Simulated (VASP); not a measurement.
The cell holds one MgTe (wurtzite) (1 1 -2 0) slab, with vacuum along c, ions free to move until forces fall under 0.03 eV/Å, no reconstruction beyond this cell, dipole correction on. Ionisation potential and electron affinity count from the cell's own band edges, surface states included.

Here is the system:

```yaml
crystal:
  lattice:
    - [7.49462, 0.00000, 0.00000]
    - [0.00000, 7.98360, 0.00000]
    - [0.00000, 0.00000, 24.41429]
  atoms:
    - { symbol: Mg, position: [0.03273, 0.86129, 0.61627] }
    - { symbol: Mg, position: [0.53273, 0.63871, 0.61627] }
    - { symbol: Mg, position: [0.98230, 0.41941, 0.55293] }
    - { symbol: Mg, position: [0.48230, 0.08059, 0.55293] }
    - { symbol: Mg, position: [0.98230, 0.91941, 0.44707] }
    - { symbol: Mg, position: [0.48230, 0.58059, 0.44707] }
    - { symbol: Mg, position: [0.03273, 0.36129, 0.38373] }
    - { symbol: Mg, position: [0.53273, 0.13871, 0.38373] }
    - { symbol: Te, position: [0.37384, 0.92995, 0.64949] }
    - { symbol: Te, position: [0.87384, 0.57005, 0.64949] }
    - { symbol: Te, position: [0.36313, 0.41805, 0.54435] }
    - { symbol: Te, position: [0.86313, 0.08195, 0.54435] }
    - { symbol: Te, position: [0.36313, 0.91805, 0.45565] }
    - { symbol: Te, position: [0.86313, 0.58195, 0.45565] }
    - { symbol: Te, position: [0.37384, 0.42995, 0.35051] }
    - { symbol: Te, position: [0.87384, 0.07005, 0.35051] }
```

Level of theory: PBE GGA, VASP's PBE PAW potentials (set 64) (plane waves; VASP). Numerical set-up: 400 eV cut-off, 3×3×1 Γ-centred mesh, Gaussian smearing of 0.050 eV, potentials Mg Te.

Slab and bulk use different k-meshes, so the surface energy is good to a few per cent at best. Unless said otherwise, spin-orbit coupling is left out, though it shifts the bands of the heavy elements here.

Predict its surface energy, ionisation potential, electron affinity, band gap (on the k-mesh).

```json
{
 "surface_energy": "0.28 J/m²",
 "ionisation_potential": "5.90 eV",
 "electron_affinity": "3.23 eV",
 "band gap (on the k-mesh)": "2.67 eV"
}
```

The cell is a thin slab with vacuum, built from MgTe (wurtzite): (110) face.
